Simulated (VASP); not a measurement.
# YP (Pm-3m) in VASP: settings compared, part 2 of 2

VASP 6.6.1. Earlier steps stand in the parts before.

### Step 3. Single point, r2SCAN (19.74 Å³/atom)

This run uses another cell than the first one, of 19.74 Å³/atom.

Input file POSCAR:

```
YP
1.0
    3.4051019492      0.0000000000      0.0000000000
    0.0000000000      3.4051019492      0.0000000000
    0.0000000000      0.0000000000      3.4051019492
Y P
1 1
Direct
    0.0000000000      0.0000000000      0.0000000000
    0.5000000000      0.5000000000      0.5000000000
```

Input file INCAR.step1:

```
SYSTEM = YP
ALGO = Normal
EDIFF = 1E-5
ENCUT = 550
GGA = PE
GGA_COMPAT = .False.
ISMEAR = -1
LASPH = .True.
LCHARG = .False.
LREAL = .False.
LWAVE = .True.
NBANDS = 15
NELM = 120
PREC = Accurate
SIGMA = 0.02
```

Input file INCAR.step2:

```
SYSTEM = YP
ALGO = Normal
EDIFF = 1E-6
ENCUT = 550
GGA_COMPAT = .False.
ISIF = 2
ISMEAR = -1
ISTART = 1
LASPH = .True.
LCHARG = .False.
LMIXTAU = .True.
LREAL = .False.
LWAVE = .False.
METAGGA = R2SCAN
NBANDS = 15
NELM = 120
PREC = Accurate
SIGMA = 0.02
```

Input file KPOINTS:

```
k-points
0
Gamma
  6 6 6
  0 0 0
```

Potentials or basis: VASP PAW PBE potentials, release 64 (Y_sv, P).

Run with:

```
$ cat potpaw_PBE.64/Y_sv/POTCAR potpaw_PBE.64/P/POTCAR > POTCAR
$ cp INCAR.step1 INCAR
$ mpirun -np 1 vasp_std > vasp.out
$ cp INCAR.step2 INCAR
$ mpirun -np 1 vasp_std > vasp.out
```

OUTCAR:

```text
SYSTEM = YP
   EDIFF = 1E-6
   ENCUT = 550
   ISIF = 2
   ISMEAR = -1
   ISTART = 1
   LASPH = .True.
   LREAL = .False.
   METAGGA = R2SCAN
   NELM = 120
   PREC = Accurate

 ion  position               nearest neighbor table
   1  0.000  0.000  0.000-   2 2.95   2 2.95   2 2.95   2 2.95   2 2.95   2 2.95   2 2.95   2 2.95

   2  0.500  0.500  0.500-   1 2.95   1 2.95   1 2.95   1 2.95   1 2.95   1 2.95   1 2.95   1 2.95

  LATTYP: Found a simple cubic cell.
 ALAT       =     3.4051019492

  Lattice vectors:

[... 541 lines left out ...]

  FORCE on cell =-STRESS in cart. coord.  units (eV):
  Direction    XX          YY          ZZ          XY          YZ          ZX
  --------------------------------------------------------------------------------------
  -------------------------------------------------------------------------------------
  Total        1.5325094      1.5325094      1.5325094     -0.0000000     -0.0000000      0.0000000
  in kB       62.1904019     62.1904019     62.1904019     -0.0000000     -0.0000000      0.0000000
  external PRESSURE =      62.1904019 kB  Pullay stress =       0.0000000 kB

 VOLUME and BASIS-vectors are now :
 -----------------------------------------------------------------------------
  energy-cutoff  :      550.00
  volume of cell :       39.48
      direct lattice vectors                 reciprocal lattice vectors
     3.405101949  0.000000000  0.000000000     0.293676963  0.000000000  0.000000000
     0.000000000  3.405101949  0.000000000     0.000000000  0.293676963  0.000000000
     0.000000000  0.000000000  3.405101949     0.000000000  0.000000000  0.293676963

 POSITION                                       TOTAL-FORCE (eV/Angst)
 -----------------------------------------------------------------------------------
      0.00000      0.00000      0.00000         0.000000      0.000000      0.000000
      1.70255      1.70255      1.70255         0.000000      0.000000      0.000000
 -----------------------------------------------------------------------------------
    total drift:                               -0.000000      0.000000      0.000000

  FREE ENERGIE OF THE ION-ELECTRON SYSTEM (eV)
  ---------------------------------------------------
  free  energy   TOTEN  =       -31.6985703117 eV

  energy  without entropy=      -31.6970408902  energy(sigma->0) =      -31.69780560
```

OUTCAR.step1:

```text
SYSTEM = YP
   EDIFF = 1E-5
   ENCUT = 550
   GGA = PE
   ISMEAR = -1
   LASPH = .True.
   LREAL = .False.
[... 574 lines left out ...]
      0.00000      0.00000      0.00000         0.000000      0.000000      0.000000
      1.70255      1.70255      1.70255         0.000000      0.000000      0.000000
 -----------------------------------------------------------------------------------
    total drift:                               -0.000000      0.000000      0.000000

  FREE ENERGIE OF THE ION-ELECTRON SYSTEM (eV)
  ---------------------------------------------------
  free  energy   TOTEN  =       -13.9524708818 eV

  energy  without entropy=      -13.9516298989  energy(sigma->0) =      -13.95205039
```

OSZICAR.step1:

```text
N       E                     dE             d eps       ncg     rms          rms(c)
DAV:   1     0.483587435756E+02    0.48359E+02   -0.79680E+03   600   0.107E+03
DAV:   2    -0.128098560921E+02   -0.61169E+02   -0.56290E+02   810   0.210E+02
DAV:   3    -0.152297688867E+02   -0.24199E+01   -0.23946E+01   832   0.309E+01
DAV:   4    -0.152943942203E+02   -0.64625E-01   -0.64614E-01   743   0.489E+00
DAV:   5    -0.152960766497E+02   -0.16824E-02   -0.16824E-02   814   0.644E-01    0.263E+01
DAV:   6    -0.139896319130E+02    0.13064E+01   -0.14633E+00   642   0.805E+00    0.210E+01
DAV:   7    -0.139557800931E+02    0.33852E-01   -0.31695E-01   871   0.349E+00    0.101E+01
DAV:   8    -0.139535382187E+02    0.22419E-02   -0.54105E-02   733   0.137E+00    0.640E-01
DAV:   9    -0.139525156748E+02    0.10225E-02   -0.36294E-03   713   0.345E-01    0.285E-01
DAV:  10    -0.139524829884E+02    0.32686E-04   -0.65314E-04   614   0.235E-01    0.977E-02
DAV:  11    -0.139524716095E+02    0.11379E-04   -0.66261E-05   663   0.701E-02    0.480E-02
DAV:  12    -0.139524708818E+02    0.72767E-06   -0.34728E-06   384   0.143E-02
   1 F= -.13952471E+02 E0= -.13952050E+02  d E =-.840983E-03
```

Run time: 33 s. Hardware: 1 thread of Intel Xeon 6975P-C (Granite Rapids), shared host; peak memory 0.18 GiB.

What came out:

| Property | Result |
| --- | --- |
| Free energy | -31.6986 eV |
| Pressure | 6.2 GPa |
| Band gap on the k mesh | zero (bands 8 and 9 overlap by 0.38 eV) |

Levels at points of the mesh, in eV from the Fermi level:
| k point | band 5 | band 6 | band 7 | band 8 | band 9 | band 10 | band 11 | band 12 |
| --- | --- | --- | --- | --- | --- | --- | --- | --- |
| (0.00, 0.00, 0.00) | -12.16 | -0.92 | -0.92 | 0.09 | 0.09 | 0.09 | 4.31 | 4.31 |
| (0.50, 0.00, 0.00) | -10.28 | -5.83 | -1.20 | -1.20 | 0.40 | 4.97 | 5.34 | 5.62 |
| (0.50, 0.50, 0.00) | -10.23 | -3.47 | -3.47 | -0.52 | 1.15 | 2.10 | 2.10 | 3.45 |
| (0.50, 0.50, 0.50) | -8.55 | -4.92 | -4.92 | -4.92 | 4.61 | 4.61 | 4.61 | 6.56 |

Caveat: the cell stands under pressure; the structure was generated, so it needn't be the stable form of YP; semilocal functionals underestimate gaps, and a narrow one can read as zero; the PAW data sets were made with another functional, which shifts forces and pressure a little.

### Step 4. Single point, r2SCAN (20.37 Å³/atom)

This run uses another cell than the first one, of 20.37 Å³/atom.

Input file POSCAR:

```
YP
1.0
    3.4409477618      0.0000000000      0.0000000000
    0.0000000000      3.4409477618      0.0000000000
    0.0000000000      0.0000000000      3.4409477618
Y P
1 1
Direct
    0.0000000000      0.0000000000      0.0000000000
    0.5000000000      0.5000000000      0.5000000000
```

Input file INCAR.step1:

```
PREC = Accurate
ENCUT = 550
ISMEAR = -1
SIGMA = 0.02
LREAL = False
LASPH = True
NELM = 120
NBANDS = 15
GGA = PE
ALGO = Normal
EDIFF = 1E-5
LWAVE = True
LCHARG = False
GGA_COMPAT = False
```

Input file INCAR.step2:

```
PREC = Accurate
ENCUT = 550
EDIFF = 1E-6
ISMEAR = -1
SIGMA = 0.02
LREAL = False
LASPH = True
NELM = 120
ALGO = Normal
ISIF = 2
LWAVE = False
LCHARG = False
METAGGA = R2SCAN
LMIXTAU = True
NBANDS = 15
ISTART = 1
GGA_COMPAT = False
```

Input file KPOINTS:

```
Automatic mesh
0
Gamma
  6 6 6
```

Run with:

```
$ cat potpaw_PBE.64/Y_sv/POTCAR potpaw_PBE.64/P/POTCAR > POTCAR
$ cp INCAR.step1 INCAR
$ mpirun -np 1 vasp_std > vasp.out
$ cp INCAR.step2 INCAR
$ mpirun -np 1 vasp_std > vasp.out
```

It took 30 s on 1 thread of Intel Xeon 6975P-C (Granite Rapids), shared host; peak memory 0.17 GiB.

It converged, with:

```
Free energy            : -31.7341 eV
Pressure               : 2.8 GPa
Band gap on the k mesh : zero (bands 8 and 9 overlap by 0.35 eV)
```

Levels at points of the mesh, in eV from the Fermi level:
```
           k point  band 6  band 7  band 8  band 9  band 10  band 11
(0.00, 0.00, 0.00)   -0.85   -0.85    0.04    0.04     0.04     4.17
(0.50, 0.00, 0.00)   -5.72   -1.18   -1.18    0.41     4.79     5.39
(0.50, 0.50, 0.00)   -3.43   -3.43   -0.52    1.09     2.06     2.06
(0.50, 0.50, 0.50)   -4.77   -4.77   -4.77    4.45     4.45     4.45
```

Caveat: the structure was generated, so it needn't be the stable form of YP; semilocal functionals underestimate gaps, and a narrow one can read as zero; the PAW data sets were made with another functional, which shifts forces and pressure a little.

### Step 5. Single point, r2SCAN

Input file POSCAR:

```
YP
1.0
    3.4760618989      0.0000000000      0.0000000000
    0.0000000000      3.4760618989      0.0000000000
    0.0000000000      0.0000000000      3.4760618989
Y P
1 1
Direct
    0.0000000000      0.0000000000      0.0000000000
    0.5000000000      0.5000000000      0.5000000000
```

Input file INCAR.step1:

```
SYSTEM = YP
PREC = Accurate ; ENCUT = 550
ISMEAR = -1 ; SIGMA = 0.02
LREAL = .False. ; LASPH = .True.
NELM = 120 ; NBANDS = 15
GGA = PE ; ALGO = Normal
EDIFF = 1E-5 ; LWAVE = .True.
LCHARG = .False. ; GGA_COMPAT = .False.
```

Input file INCAR.step2:

```
SYSTEM = YP
PREC = Accurate ; ENCUT = 550
EDIFF = 1E-6 ; ISMEAR = -1
SIGMA = 0.02 ; LREAL = .False.
LASPH = .True. ; NELM = 120
ALGO = Normal ; ISIF = 2
LWAVE = .False. ; LCHARG = .True.
METAGGA = R2SCAN ; LMIXTAU = .True.
LELF = .True. ; LVHAR = .True.
NBANDS = 15 ; ISTART = 1
GGA_COMPAT = .False.
```

Input file KPOINTS:

```
regular mesh
0
Gamma
  6 6 6
  0 0 0
```

Run with:

```
$ cat potpaw_PBE.64/Y_sv/POTCAR potpaw_PBE.64/P/POTCAR > POTCAR
$ cp INCAR.step1 INCAR
$ mpirun -np 1 vasp_std > vasp.out
$ cp INCAR.step2 INCAR
$ mpirun -np 1 vasp_std > vasp.out
```

Wall time 30 s (1 thread of Intel Xeon 6975P-C (Granite Rapids), shared host); peak memory 0.18 GiB.

It converged, with:

- Free energy: -31.7452 eV
- Pressure: 0.0 GPa
- Band gap on the k mesh: zero (bands 8 and 9 overlap by 0.35 eV)

Levels at points of the mesh, in eV from the Fermi level:
```csv
k point,band 5,band 6,band 7,band 8,band 9,band 10,band 11,band 12
"(0.00, 0.00, 0.00)",-11.87,-0.78,-0.78,0.00,0.00,0.00,4.04,4.04
"(0.50, 0.00, 0.00)",-10.20,-5.60,-1.15,-1.15,0.42,4.62,5.21,5.43
"(0.50, 0.50, 0.00)",-10.05,-3.39,-3.39,-0.51,1.04,2.03,2.03,3.13
"(0.50, 0.50, 0.50)",-8.57,-4.63,-4.63,-4.63,4.31,4.31,4.31,6.07
```

Caveat: the structure was generated, so it needn't be the stable form of YP; semilocal functionals underestimate gaps, and a narrow one can read as zero; the PAW data sets were made with another functional, which shifts forces and pressure a little.

### Step 6. Single point, r2SCAN (21.63 Å³/atom)

This run uses another cell than the first one, of 21.63 Å³/atom.

Input file POSCAR:

```
YP
1.0
    3.5104805917      0.0000000000      0.0000000000
    0.0000000000      3.5104805917      0.0000000000
    0.0000000000      0.0000000000      3.5104805917
Y P
1 1
Direct
    0.0000000000      0.0000000000      0.0000000000
    0.5000000000      0.5000000000      0.5000000000
```

Input file INCAR.step1:

```
SYSTEM = YP
  ALGO = Normal
  EDIFF = 1E-5
  ENCUT = 550
  GGA = PE
  GGA_COMPAT = .False.
  ISMEAR = -1
  LASPH = .True.
  LCHARG = .False.
  LREAL = .False.
  LWAVE = .True.
  NBANDS = 15
  NELM = 120
  PREC = Accurate
  SIGMA = 0.02
```

Input file INCAR.step2:

```
SYSTEM = YP
  ALGO = Normal
  EDIFF = 1E-6
  ENCUT = 550
  GGA_COMPAT = .False.
  ISIF = 2
  ISMEAR = -1
  ISTART = 1
  LASPH = .True.
  LCHARG = .True.
  LELF = .True.
  LMIXTAU = .True.
  LREAL = .False.
  LVHAR = .True.
  LWAVE = .False.
  METAGGA = R2SCAN
  NBANDS = 15
  NELM = 120
  PREC = Accurate
  SIGMA = 0.02
```

Input file KPOINTS:

```
k-points
0
Gamma
  6 6 6
  0 0 0
```

Potentials or basis: VASP PAW PBE potentials, release 64 (Y_sv, P).

Run with:

```
$ cat potpaw_PBE.64/Y_sv/POTCAR potpaw_PBE.64/P/POTCAR > POTCAR
$ cp INCAR.step1 INCAR
$ mpirun -np 1 vasp_std > vasp.out
$ cp INCAR.step2 INCAR
$ mpirun -np 1 vasp_std > vasp.out
```

Wall time 32 s (1 thread of Intel Xeon 6975P-C (Granite Rapids), shared host); peak memory 0.18 GiB.

The run converged. Its results:

| Quantity | Value |
| --- | --- |
| Free energy | -31.7353 eV |
| Pressure | -2.5 GPa |
| Band gap on the k mesh | zero (bands 8 and 9 overlap by 0.36 eV) |

Levels at points of the mesh, in eV from the Fermi level:
```csv
k point,band 6,band 7,band 8,band 9,band 10,band 11
"(0.00, 0.00, 0.00)",-0.71,-0.71,-0.03,-0.03,-0.03,3.93
"(0.50, 0.00, 0.00)",-5.49,-1.12,-1.12,0.43,4.47,5.03
"(0.50, 0.50, 0.00)",-3.34,-3.34,-0.49,1.00,2.00,2.00
"(0.50, 0.50, 0.50)",-4.49,-4.49,-4.49,4.18,4.18,4.18
```

Caveat: the structure was generated, so it needn't be the stable form of YP; semilocal functionals underestimate gaps, and a narrow one can read as zero; the PAW data sets were made with another functional, which shifts forces and pressure a little.

### Step 7. Overview

| level | cell | k mesh | cutoff (eV) | gap on the mesh (eV) | pressure (GPa) |
| --- | --- | --- | --- | --- | --- |
| PBE | a = 3.476 Å, 2 atoms | 8 × 8 × 8 | 500 | none | -0.2 |
| r2SCAN | a = 3.405 Å, 2 atoms | 6 × 6 × 6 | 550 | none | 6.2 |
| r2SCAN | a = 3.441 Å, 2 atoms | 6 × 6 × 6 | 550 | none | 2.8 |
| r2SCAN | a = 3.476 Å, 2 atoms | 6 × 6 × 6 | 550 | none | 0.0 |
| r2SCAN | a = 3.510 Å, 2 atoms | 6 × 6 × 6 | 550 | none | -2.5 |

Alike in all rows: task single point; potentials or basis VASP PAW PBE potentials, release 64 (Y_sv, P); no spin polarisation; smearing fermi-dirac 0.02 eV.

Caveats: the structure was generated, so it needn't be the stable form of YP; semilocal functionals underestimate gaps, and a narrow one can read as zero (at least some runs); the PAW data sets were made with another functional, which shifts forces and pressure a little (at least some runs); the cell stands under pressure (at least some runs).

Total energies depend on the potentials used, so only differences within one code and one set of settings carry meaning.
